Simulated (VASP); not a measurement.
All values below come from PBEsol GGA, VASP's PBE PAW potentials (set 64) (plane waves; VASP 6.6.1).

VASP ran on this input.

POSCAR:
```
KLaS2
14.4681860
  0.1466647969   0.0846769343   0.5000000064
 -0.1466647969   0.0846769343   0.5000000064
  0.0000000000  -0.1693539364   0.5000000063
K La S
1 1 2
direct
  0.5000000000   0.5000000000   0.5000000000
  0.0000000000   0.0000000000   0.0000000000
  0.7364254876   0.7364254876   0.7364254876
  0.2635745124   0.2635745124   0.2635745124
```

File KPOINTS:
```
Automatic mesh
0
Gamma
7 7 7
0 0 0
```

**INCAR**
```
NELM = 100   ! most electronic steps
LORBIT = 11   ! lm-projected
NEDOS = 601
LEFG = T
LCHARG = T
ISMEAR = -5   ! tetrahedra, Bloechl
PREC = Accurate
LREAL = F
GGA = PS   ! PBEsol
ENCUT = 400   ! plane-wave cut-off (eV)
LMAXMIX = 6   ! l cut-off of mixed one-centre charges
LWAVE = F
ALGO = Normal
LASPH = T   ! aspherical one-centre terms
EDIFF = 1E-7
ISIF = 2
SYSTEM = KLaS2
```

POTCAR, in this order: K_sv La S (PBE.64 set). Program: vasp_std.

Output of the run:

### OSZICAR
```
       N       E                     dE             d eps       ncg     rms          rms(c)
DAV:   1     0.308629001444E+03    0.30863E+03   -0.10840E+04  1760   0.153E+03
DAV:   2     0.303343477112E+02   -0.27829E+03   -0.26600E+03  2448   0.312E+02
DAV:   3    -0.202731007425E+02   -0.50607E+02   -0.49515E+02  2720   0.176E+02
DAV:   4    -0.235823311915E+02   -0.33092E+01   -0.32967E+01  3032   0.363E+01
DAV:   5    -0.238144745438E+02   -0.23214E+00   -0.23176E+00  2664   0.891E+00    0.647E+00
DAV:   6    -0.229938706318E+02    0.82060E+00   -0.27542E+00  3052   0.102E+01    0.444E+00
DAV:   7    -0.229021005818E+02    0.91770E-01   -0.78566E-01  2584   0.506E+00    0.291E+00
DAV:   8    -0.229067765695E+02   -0.46760E-02   -0.13382E-01  3344   0.297E+00    0.765E-01
DAV:   9    -0.229087234183E+02   -0.19468E-02   -0.14508E-02  2668   0.959E-01    0.258E-01
DAV:  10    -0.229093594329E+02   -0.63601E-03   -0.24248E-03  2920   0.358E-01    0.108E-01
DAV:  11    -0.229097507992E+02   -0.39137E-03   -0.70351E-04  3028   0.158E-01    0.597E-02
DAV:  12    -0.229098864270E+02   -0.13563E-03   -0.25924E-04  2920   0.971E-02    0.294E-02
DAV:  13    -0.229099141024E+02   -0.27675E-04   -0.10699E-04  3172   0.543E-02    0.109E-02
DAV:  14    -0.229099178159E+02   -0.37135E-05   -0.20706E-05  3304   0.209E-02    0.581E-03
DAV:  15    -0.229099185980E+02   -0.78207E-06   -0.31807E-06  3072   0.116E-02    0.367E-03
DAV:  16    -0.229099185215E+02    0.76538E-07   -0.10143E-06  3144   0.549E-03    0.142E-03
DAV:  17    -0.229099185364E+02   -0.14903E-07   -0.15317E-07  2000   0.291E-03
   1 F= -.22909919E+02 E0= -.22909919E+02  d E =0.000000E+00
```

File OUTCAR:
```
------------------------ aborting loop because EDIFF is reached ----------------------------------------
  FORCE on cell =-STRESS in cart. coord.  units (eV):
  Direction    XX          YY          ZZ          XY          YZ          ZX
  --------------------------------------------------------------------------------------
  Total       -0.0425925     -0.0425925     -0.0239032     -0.0000000      0.0000000      0.0000000
  in kB       -0.6047685     -0.6047685     -0.3394008     -0.0000000      0.0000000      0.0000000
  external PRESSURE =      -0.5163126 kB  Pullay stress =       0.0000000 kB
  volume of cell :      112.84
      direct lattice vectors                 reciprocal lattice vectors
     2.121973560  1.225121636  7.234093093     0.235629703  0.136040877  0.046078116
    -2.121973560  1.225121636  7.234093093    -0.235629703  0.136040877  0.046078116
     0.000000000 -2.450244252  7.234093091     0.000000000 -0.272081755  0.046078097
 POSITION                                       TOTAL-FORCE (eV/Angst)
 -----------------------------------------------------------------------------------
      0.00000     -0.00000     10.85114         0.000000     -0.000000      0.000000
      0.00000      0.00000      0.00000         0.000000     -0.000000      0.000000
      0.00000     -0.00000     15.98211         0.000000      0.000000     -0.008863
      0.00000     -0.00000      5.72017         0.000000     -0.000000      0.008863
 -----------------------------------------------------------------------------------
    total drift:                                0.000000      0.000000     -0.000000
  FREE ENERGIE OF THE ION-ELECTRON SYSTEM (eV)
  ---------------------------------------------------
  free  energy   TOTEN  =       -22.9099185364 eV

  energy  without entropy=      -22.9099185364  energy(sigma->0) =      -22.90991854

 total charge

# of ion       s       p       d       f       tot
--------------------------------------------------
    1        1.959   5.568   0.033   0.000   7.560
    2        2.035   5.663   0.616   0.184   8.499
    3        1.320   2.421   0.000   0.000   3.742
    4        1.320   2.421   0.000   0.000   3.742
--------------------------------------------------
tot          6.635  16.074   0.648   0.184  23.541
```
(Selected blocks of OUTCAR.)

The structure comes from a computed database's KLaS2 entry (R-3m); how it stands against other phases isn't given here. It was relaxed first.
